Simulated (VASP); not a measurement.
Consider the following.

```
Mg2Ge
1.0
    0.00000     3.15770     3.15770
    3.15770     0.00000     3.15770
    3.15770     3.15770     0.00000
Mg Ge
2 1
Direct
  0.25000   0.25000   0.25000
  0.75000   0.75000   0.75000
  0.00000   0.00000   0.00000
```

Computed with optB88-vdW, VASP's PBE PAW potentials (set 64) (plane waves; VASP). Settings: 520 eV cut-off, 6×6×6 Γ-centred mesh, Gaussian smearing of 0.050 eV, potentials Mg Ge_d.

**Question.** Give the stress tensor in GPa (positive for a compressed cell).

**Answer.** 
```
1.64  0.00  0.00
0.00  1.64  0.00
0.00  0.00  1.64
```
The pressure is its mean diagonal, 1.64 GPa.

The compound is Mg2Ge in the antifluorite structure. This cell is one point of a volume scan, at 0.97 of the reference volume.
